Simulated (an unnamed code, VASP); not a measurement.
# SnH2: VASP beside the unnamed code

Aim: how closely do two programs agree when they are given the same cell, functional and k mesh? The cell is generated by rule, not measured, and may not be a known phase. The cell is taken from a series of runs on this material, whose earlier steps may have relaxed, scaled, displaced or heated it; both programs get it as it stands.

Calculated with the unnamed code; plane waves, with VASP 6.6.1 beside it; PBE.

The structure was built from a prototype and need not be the compound's stable phase.

**1. Set-up**

Symmetry: I2_12_12_1, No. 24, orthorhombic system. The conventional cell has a = 6.870 Å, b = 6.870 Å, c = 7.284 Å, α = 90.00°, β = 90.00°, γ = 90.00°. Sn has 4 H at 2.14 to 2.19 Å nearest. Nearest to Sn lie 4 H at 2.12 to 2.14 Å. H has 2 Sn at 2.12 to 2.14 Å nearest. Nearest to H lie 2 Sn at 2.14 to 2.19 Å. Farther neighbours are not listed.

**2. VASP: single point, PBE, pair 1**

With cell and atoms fixed, the geometry can't cause a difference; cores, projectors, grids and the points listed under the comparison can.

Lines of VASP's logs that name or quote its potential files are left out.

INCAR

```
SYSTEM = SnH2
PREC = Accurate
ENCUT = 500
EDIFF = 1E-06
NELM = 120
ISMEAR = 1
SIGMA = 0.2
LREAL = .FALSE.
ALGO = Normal
GGA = PE
NBANDS = 44
LORBIT = 11
LWAVE = .FALSE.
LCHARG = .FALSE.
ISIF = 2
LASPH = .TRUE.
GGA_COMPAT = .FALSE.
KPAR = 2
```

POSCAR

```
SnH2
1.0
    4.8575969519      0.0000000000      3.6419952209
    4.8575969519      0.0000000000     -3.6419952209
    0.0000000000      4.8575969519      3.6419952209
Sn H
4 8
Direct
    0.0000118719      0.0000000000      0.9999881281
    0.4999881281      0.5000000000      0.0000118719
    0.2500000000      0.2499697290      0.4999697290
    0.7500000000      0.7500302710      0.5000302710
    0.0188792399      0.2918549326      0.3114108623
    0.4811207601      0.8302901022      0.3107341725
    0.9804440703      0.7081450674      0.6892658275
    0.5195559297      0.1697098978      0.6885891377
    0.5535356168      0.2583996123      0.1897901943
    0.0686094180      0.7416003877      0.1880647709
    0.9464643832      0.2433258110      0.8119352291
    0.4313905820      0.7566741890      0.8102098057
```

KPOINTS

```
Automatic mesh
0
Gamma
8 8 8
0 0 0
```

Potentials, in the order of the species: Sn_d and H (PBE family, release 64).

Started as:

```console
mpirun -np 2 vasp_std
```

Numbers of over 12 decimals in the logs are rounded to 6 here.

The log of the run:

```text
[banner, memory and clock lines left out]
running    2 mpi-ranks, on    1 nodes
 distrk:  each k-point on    1 cores,    2 groups
 distr:  one band on    1 cores,    1 groups

 POSCAR found type information on POSCAR SnH
 POSCAR found :  2 types and      12 ions
 LDA part: xc-table for (Slater+PW92), standard interpolation
 POSCAR, INCAR and KPOINTS ok, starting setup
 FFT: planning ... GRIDC
 FFT: planning ... GRID_SOFT
 FFT: planning ... GRID
 WAVECAR not read
 entering main loop
       N       E                     dE             d eps       ncg     rms          rms(c)
DAV:   1     0.609403438800E+03    0.60940E+03   -0.29610E+04  8836   0.190E+03
DAV:   2     0.568789799931E+02   -0.55252E+03   -0.53286E+03  8368   0.534E+02
DAV:   3    -0.331179976734E+02   -0.89997E+02   -0.87075E+02  9588   0.183E+02
DAV:   4    -0.382137413469E+02   -0.50957E+01   -0.50214E+01  9796   0.456E+01
DAV:   5    -0.383708499793E+02   -0.15711E+00   -0.15691E+00 11504   0.831E+00    0.705E+00
DAV:   6    -0.371104547092E+02    0.12604E+01   -0.82400E-01 10424   0.577E+00    0.339E+00
DAV:   7    -0.368615974076E+02    0.24886E+00   -0.11320E+00 10032   0.421E+00    0.772E-01
DAV:   8    -0.368744078242E+02   -0.12810E-01   -0.12186E-01  9612   0.273E+00    0.333E-01
DAV:   9    -0.368721840385E+02    0.22238E-02   -0.88505E-03 10428   0.955E-01    0.147E-01
DAV:  10    -0.368726519175E+02   -0.46788E-03   -0.26876E-03 10672   0.269E-01    0.819E-02
DAV:  11    -0.368727076143E+02   -0.55697E-04   -0.92421E-04 10248   0.229E-01    0.452E-02
DAV:  12    -0.368726564803E+02    0.51134E-04   -0.14762E-04  9244   0.793E-02    0.159E-02
DAV:  13    -0.368726509008E+02    0.55795E-05   -0.26370E-05 10232   0.238E-02    0.320E-03
DAV:  14    -0.368726508345E+02    0.66255E-07   -0.19501E-06  6780   0.755E-03
   1 F= -.36872651E+02 E0= -.36874420E+02  d E =0.530653E-02
```

Parts of OUTCAR (step 2):

```text
ion  position               nearest neighbor table
   1  0.000  0.000  1.000-   7 2.14   5 2.14  11 2.19  12 2.19   9 2.28  10 2.28   2 3.64   2 3.64

  LATTYP: Found a body centered tetragonal cell.
 ALAT       =     6.8696794899
 C/A-ratio  =     1.0603100847

 Subroutine GETGRP returns: Found  4 space group operations
 (whereof  2 operations were pure point group operations)

The static configuration has the point symmetry C_2 .
 The point group associated with its full space group is D_2 .

 Found     95 irreducible k-points:

   k-points           NKPTS =     95   k-points in BZ     NKDIM =     95   number of bands    NBANDS=     44

   dimension x,y,z NGX =    48 NGY =   48 NGZ =   48
   dimension x,y,z NGXF=    96 NGYF=   96 NGZF=   96

   ENCUT  =  500.0 eV  36.75 Ry    6.06 a.u.  11.07 11.07 11.07*2*pi/ulx,y,z

   NELECT =      64.0000    total number of electrons

 k-points in reciprocal lattice and weights: Automatic mesh
   0.00000000  0.00000000  0.00000000       0.002
   0.12500000  0.00000000  0.00000000       0.008
   0.12500000  0.00000000  0.12500000       0.008
   0.25000000  0.00000000  0.00000000       0.008
   0.25000000  0.00000000  0.25000000       0.008
   0.37500000  0.00000000 -0.00000000       0.008
   0.37500000  0.00000000  0.37500000       0.008
   0.50000000  0.00000000  0.00000000       0.004
   0.50000000  0.00000000  0.50000000       0.004
[...]
0.37500000 -0.37500000  0.37500000       0.004
   0.50000000  0.50000000  0.50000000       0.002

 average (electrostatic) potential at core
       1-102.5816       2-102.5816       3-102.5375       4-102.5375       5 -32.2978
       6 -32.2978       7 -32.2978       8 -32.2978       9 -32.2950      10 -32.2950
      11 -32.2950      12 -32.2950

 E-fermi :   4.9771

 k-point     1 :       0.0000    0.0000    0.0000
  band No.  band energies     occupation
    ...
     29       0.2549      2.00000
     30       0.2690      2.00000
     31       2.9175      2.00000
     32       3.8763      2.00000
     33       4.0513      2.00000
     34       6.3507     -0.00000
     35       6.9968     -0.00000
     36       7.3651     -0.00000
     37       7.3750     -0.00000
     38       9.5274      0.00000
    ...

 k-point     2 :       0.1250    0.0000    0.0000
  band No.  band energies     occupation
    ...
     29       0.2811      2.00000
     30       0.9576      2.00000
     31       2.6295      2.00000
     32       4.1388      2.00000
     33       4.2394      2.00000
     34       6.3725     -0.00000
     35       7.1142     -0.00000
     36       7.1959     -0.00000
     37       7.4524     -0.00000
     38       8.4635     -0.00000
    ...

 k-point     3 :       0.1250    0.0000    0.1250
  band No.  band energies     occupation
    ...
     29       0.4481      2.00000
     30       0.9246      2.00000
     31       2.6343      2.00000
     32       4.1016      2.00000
     33       4.2764      2.00001
     34       6.3759     -0.00000
     35       7.1129     -0.00000
     36       7.1580     -0.00000
     37       7.4623     -0.00000
     38       8.4651     -0.00000
    ...

  Total       -0.1010118     -0.1010118      0.6147380     -0.0825090      0.0000000      0.0000000
  in kB       -0.9416082     -0.9416082      5.7304443     -0.7691293      0.0000000      0.0000000
  external PRESSURE =       1.2824093 kB  Pullay stress =       0.0000000 kB

  energy-cutoff  :      500.00
  volume of cell :      171.87
      direct lattice vectors                 reciprocal lattice vectors
     4.857596952  0.000000000  3.641995221     0.102931553 -0.102931553  0.137287385
     4.857596952  0.000000000 -3.641995221     0.102931553  0.102931553 -0.137287385
     0.000000000  4.857596952  3.641995221     0.000000000  0.205863107  0.000000000

 POSITION                                       TOTAL-FORCE (eV/Angst)
 -----------------------------------------------------------------------------------
      0.00006      4.85754      3.64200         0.017373     -0.017373     -0.000000
      4.85754      0.00006      0.00000        -0.017373      0.017373     -0.000000
      2.42865      2.42865      1.82100        -0.032108     -0.032108     -0.000000
      7.28654      2.42895      1.82100         0.032108      0.032108     -0.000000
      1.50942      1.51271      0.13998        -0.002024      0.005988      0.251070
      6.37031      1.50942     -0.13998         0.005988     -0.002024     -0.251070
      8.20249      3.34818      3.50201        -0.005988      0.002024     -0.251070
      3.34818      3.34489      3.78198         0.002024     -0.005988      0.251070
      3.94405      0.92192      1.76610         0.011681      0.006887     -0.119990
      3.93567      0.91354     -1.76610        -0.006887     -0.011681      0.119990
      5.77952      3.94405      5.51789         0.006887      0.011681      0.119990
      5.77114      3.93567      1.76610        -0.011681     -0.006887     -0.119990
 -----------------------------------------------------------------------------------
    total drift:                               -0.000000      0.000000     -0.000000

  FREE ENERGIE OF THE ION-ELECTRON SYSTEM (eV)
  ---------------------------------------------------
  free  energy   TOTEN  =       -36.8726508345 eV

  energy  without entropy=      -36.8779573601  energy(sigma->0) =      -36.87441968

 total charge
# of ion       s       p       d       tot
------------------------------------------
    1        1.336   0.791  10.000  12.128
    2        1.336   0.791  10.000  12.128
    3        1.332   0.809  10.001  12.141
    4        1.332   0.809  10.001  12.141
    5        0.485   0.009   0.000   0.494
    6        0.485   0.009   0.000   0.494
    7        0.485   0.009   0.000   0.494
    8        0.485   0.009   0.000   0.494
    9        0.482   0.009   0.000   0.491
   10        0.482   0.009   0.000   0.491
   11        0.482   0.009   0.000   0.491
   12        0.482   0.009   0.000   0.491
--------------------------------------------------
tot          9.206   3.272  40.001  52.479

[... 3 further parts left out ...]
```

The run ends at a pressure of 0.13 GPa, with forces up to 0.25 eV/Å.

**3. The unnamed code: single point, PBE, pair 1**

The unnamed code runs on its default PAW (the set named soft_2) files.

The same cell, functional, mesh and smearing now go to the unnamed code, which takes its cutoff from its data sets.

input.yaml

```yaml
crystal:
  lattice:
    - [4.8575969519, 0.0, 3.6419952209]
    - [4.8575969519, 0.0, -3.6419952209]
    - [0.0, 4.8575969519, 3.6419952209]
  atoms:
    - { symbol: Sn, position: [1.18719e-05, 0.0, -1.18719e-05] }
    - { symbol: Sn, position: [0.4999881281, 0.5, 1.18719e-05] }
    - { symbol: Sn, position: [0.25, 0.249969729, 0.499969729] }
    - { symbol: Sn, position: [0.75, 0.750030271, 0.500030271] }
    - { symbol: H, position: [0.0188792399, 0.2918549326, 0.3114108623] }
    - { symbol: H, position: [0.4811207601, 0.8302901022, 0.3107341725] }
    - { symbol: H, position: [-0.0195559297, 0.7081450674, 0.6892658275] }
    - { symbol: H, position: [0.5195559297, 0.1697098978, 0.6885891377] }
    - { symbol: H, position: [0.5535356168, 0.2583996123, 0.1897901943] }
    - { symbol: H, position: [0.068609418, 0.7416003877, 0.1880647709] }
    - { symbol: H, position: [0.9464643832, 0.243325811, 0.8119352291] }
    - { symbol: H, position: [0.431390582, 0.756674189, 0.8102098057] }
kpoints:
  mp_grid: { grid: [8, 8, 8] }
hamiltonian:
  xc: pbe
scf:
  occupations: { method: methfessel_paxton, width: 0.2 }
output:
  forces: true
  stress: true
  eigenvalues: true
```

Started as:

```console
dft run input.yaml --threads 8 --pin off --max-ram 14336MiB --backend cpu --events-out ev --progress --plain --runs-dir out
```

The log of the run:

```text
Engine: dft, aarch64-unknown-linux-gnu
Pseudopotentials: kind: paw
Pseudopotential: Sn, paw, valence charge 14, recommended cutoff 420 eV (normal), Sn.paw
Pseudopotential: H, paw, valence charge 1, recommended cutoff 420 eV (normal), H.paw
Functional definition: PBE
  parameter kappa = 0.804
  parameter beta = 0.066725
  exchange = pbe_x(kappa = kappa, mu = beta*pi^2/3)
  correlation = pbe_c(beta = beta)
Crystal: 12 atoms, lattice volume = 171.875 Å³
Basis set: ecut = 420 eV, 3329 PW (Γ), exchange–correlation on 90×90×90 points (8 copies of the dense FFT grid, shifted against one another)
Bands: 44, of which v1, the nominal top of the filled ones, is band 32 counted from 1 (31 counted from 0)
Symmetry: 4 space group operations
Space group: I212121 (ITA 24), of the structure as read, at distance tolerance 5.6e-5 Å
k-points: 95 of 512 (time reversal used)
Non-local potential: Sn, projectors of the file, l = 0: 2, l = 1: 2, l = 2: 2, l = 3: 2
Non-local potential: H, projectors of the file, l = 0: 2, l = 1: 1
PAW form: soft (Blöchl's): semilocal exchange-correlation on the pseudo side does not see the compensation charge
PAW one-centre angular grid: Sn, 590 points (default); XC on 64 Gauss nodes
PAW one-centre angular grid: H, 110 points (default); XC on 64 Gauss nodes
Initial density: superposition of atomic densities (neutral atoms: chi_scale 0, normalization atom), corrected by the library's trained network
Initial wavefunctions: pseudopotential atomic-orbital guess
Functional: x = pbe(κ = 0.804, μ = 0.219515), c = pbe(β = 0.066725)
SCF iter   1: F=—  HF=-24218.242287 eV  |F-HF|=—  |Δ(HF+E_count)|=         —  Δρ=3.08e-3  dr2=2.23e-2  ethr=1.77e-3  ⟨swp⟩=6.9  Hψ=17779  notcnv=0  defer=1
preconditioner: auto → Kerker (q_TF=auto, 2.314 Å⁻¹)  [metal: Δε(μ)=0.051 eV  Ē_g=18.861 eV  σ=0.200 eV  W_gap=0.21  n_scr=42 (ndim 8)  ℏωp=22.7 eV  f_vac=0.000  D(μ)=1.88/eV (n_scr^D=12)]
SCF iter   2: F=—  HF=-24218.235723 eV  |F-HF|=—  |Δ(HF+E_count)|=   6.56e-3  S|Δr|=    0.00e0  Δρ=1.69e-3  dr2=5.98e-3  ethr=3.49e-5  ⟨swp⟩=2.8  Hψ=8137  notcnv=0  defer=1
SCF iter   3: F=—  HF=-24218.234948 eV  |F-HF|=—  |Δ(HF+E_count)|=   7.75e-4  S|Δr|=    0.00e0  Δρ=5.03e-4  dr2=6.70e-4  ethr=9.34e-6  ⟨swp⟩=2.9  Hψ=6771  notcnv=0  defer=1
SCF iter   4: F=—  HF=-24218.234873 eV  |F-HF|=—  |Δ(HF+E_count)|=   7.43e-5  S|Δr|=    0.00e0  Δρ=2.36e-4  dr2=1.14e-4  ethr=1.05e-6  ⟨swp⟩=3.0  Hψ=7002  notcnv=0  defer=1
SCF iter   5: F=—  HF=-24218.234903 eV  |F-HF|=—  |Δ(HF+E_count)|=   2.99e-5  S|Δr|=    0.00e0  Δρ=5.64e-5  dr2=5.75e-6  ethr=1.78e-7  ⟨swp⟩=2.0  Hψ=6861  notcnv=0  defer=1
SCF iter   6: F=—  HF=-24218.234936 eV  |F-HF|=—  |Δ(HF+E_count)|=   3.25e-5  S|Δr|=    0.00e0  Δρ=2.16e-5  dr2=9.73e-7  ethr=8.98e-9  ⟨swp⟩=2.0  Hψ=6720  notcnv=0  defer=1
SCF iter   7: F=—  HF=-24218.234936 eV  |F-HF|=—  |Δ(HF+E_count)|=   3.11e-7  S|Δr|=    0.00e0  Δρ=6.43e-6  dr2=1.31e-7  ethr=1.52e-9  ⟨swp⟩=2.0  Hψ=6858  notcnv=0  defer=1
SCF iter   8: F=-24218.234936 eV  HF=-24218.234936 eV  |F-HF|=1.06e-9  |Δ(HF+E_count)|=   5.16e-8  S|Δr|=    0.00e0  Δρ=3.00e-6  dr2=2.00e-8  ethr=1.56e-10  ⟨swp⟩=9.8  Hψ=16125  notcnv=0
SCF 1 converged in 8 iterations: F = -24218.234936 eV  dr2 = 2.00e-8
  greatest PAW one-centre occupation: 0.992 electrons in one spin orbital (limit 2), on the Sn atom at site 1 (counted from 0), in its partial waves of l = 2
SCF converged after 8 iterations
Stability not checked: this state was not tested for a lower state beside it, because cold or Methfessel-Paxton smearing, or corrected tetrahedra, fill the levels in a way that the test cannot read (fill_not_monotonic; see scf.lower_state_search)
Free energy (F): -24218.234936 eV
Harris-Foulkes:  -24218.234936 eV  (|F-HF|=1.06e-9)
Internal energy: -24218.240248 eV  (E = F + TS)
E sigma→0 (E₀):  -24218.236264 eV
Entropy (-TS):   0.005312 eV (0.443 meV/atom)
Fermi energy:    6.847083 eV
--- Per-component energies (eV) ---
  E_band       = -564.090056
  E_kinetic    = 843.577513
  E_local      = -4424.331920  (includes V_loc(G=0)·N_el)
  E_nonlocal   = -120.451073
  E_hartree    = 2510.327063
  E_xc         = -1600.555852
  E_vxc        = -473.846204  (∫ρ·V_xc dr)
  E_paw        = -16539.204605  (= ΣΔE_a)
  E_vpaw       = -1409.675773  (= ΣTr[D̂ρ^β])
  E_aug_tail   = -0.008560  (compensation charges beyond the density's cutoff)
  E_ewald      = -4887.592814
  E_smearing   = 0.005312  (= −TS)
  E_closure    = 0.000000  (closes the sum)
  Σ components = -24218.234936   (vs F -24218.234936, Δ=0.00e0)
--- Forces (eV/Å), atoms counted from 1 ---
  atom   1  Sn     0.01839611    -0.01839611    -0.00000000
  atom   2  Sn    -0.01839611     0.01839611     0.00000000
  atom   3  Sn    -0.03452883    -0.03452883     0.00000000
  atom   4  Sn     0.03452883     0.03452883    -0.00000000
  atom   5  H     -0.00120226     0.00691803     0.25353431
  atom   6  H      0.00691803    -0.00120226    -0.25353431
  atom   7  H     -0.00691803     0.00120226    -0.25353431
  atom   8  H      0.00120226    -0.00691803     0.25353431
  atom   9  H      0.01248724     0.00633409    -0.12140021
  atom  10  H     -0.00633409    -0.01248724     0.12140021
  atom  11  H      0.00633409     0.01248724     0.12140021
  atom  12  H     -0.01248724    -0.00633409    -0.12140021
  max |Σ_I F_I| component: 5.55e-17 eV/Å
--- Stress (GPa, compression-positive) ---
        0.044812      -0.080197      -0.000000
       -0.080197       0.044812       0.000000
       -0.000000       0.000000       0.719692
  P = ⅓ Tr σ = 0.2698 GPa (2.698 kbar)
--- Band table (eV; the first three rows and the last of 95) ---
  k-point 0: bands = [... 28 lower, 2.1239, 2.1381, 4.7853, 5.7469, 5.9230, 8.2217, 8.8666, 9.2357, ... 8 higher]
  k-point 1: bands = [... 28 lower, 2.8397, 2.8773, 4.6919, 5.9095, 6.0350, 8.3092, 8.6119, 8.9872, ... 8 higher]
  k-point 2: bands = [... 28 lower, 3.8146, 3.8531, 4.4588, 6.3335, 6.3968, 7.4989, 8.5563, 9.1136, ... 8 higher]
  k-point 94: bands = [... 28 lower, 3.2036, 3.2134, 7.0341, 7.2521, 8.1963, 8.5118, 9.7831, 9.8585, ... 8 higher]
```

Elapsed: 14 s, on 8 threads of Arm Neoverse N1, shared host; peak memory 0.92 GiB.

The column dr2 measures how far the density is from self-consistency, as an energy; F and HF (Harris–Foulkes) agree once it is small.

The run ends at a pressure of 0.27 GPa, with forces up to 0.25 eV/Å.

**4. Side by side**

Known differences besides the potentials themselves: the cutoff is 420 eV in the unnamed code and 500 eV in VASP. Total energies have different zeros and are not compared.

The two programs side by side:

```tsv
quantity	unnamed code	VASP	difference
pressure (GPa)	0.27	0.13	+0.14
```

Forces on 9 of the 12 atoms, those with the largest forces and the largest differences (eV/Å; atoms numbered as in POSCAR):

```tsv
atom	unnamed code x, y, z	VASP x, y, z
Sn3	-0.035, -0.035, 0.000	-0.032, -0.032, 0.000
Sn4	0.035, 0.035, 0.000	0.032, 0.032, 0.000
H5	-0.001, 0.007, 0.254	-0.002, 0.006, 0.251
H6	0.007, -0.001, -0.254	0.006, -0.002, -0.251
H7	-0.007, 0.001, -0.254	-0.006, 0.002, -0.251
H8	0.001, -0.007, 0.254	0.002, -0.006, 0.251
H9	0.012, 0.006, -0.121	0.012, 0.007, -0.120
H11	0.006, 0.012, 0.121	0.007, 0.012, 0.120
H12	-0.012, -0.006, -0.121	-0.012, -0.007, -0.120
```

The forces differ by 1.4 meV/Å r.m.s., which is 1.5 % of the r.m.s. force of 0.094 eV/Å (both taken over all components).

[end of part 1 of 2]

[Lines on the potential files, build, host, timing and source positions are cut from VASP's logs without a mark.]

[Logs are printed without paths, hosts, clocks, repeated set-up lines and the standing remarks that a program may print on its own settings, such as how far it seeks lower states.]

[Hosts, paths, dates, database ids (printed as entryN), source tags and the programs' standing remarks are cut or masked in the printed files.]

[VASP runs that did not converge can be left out without a line of their own.]
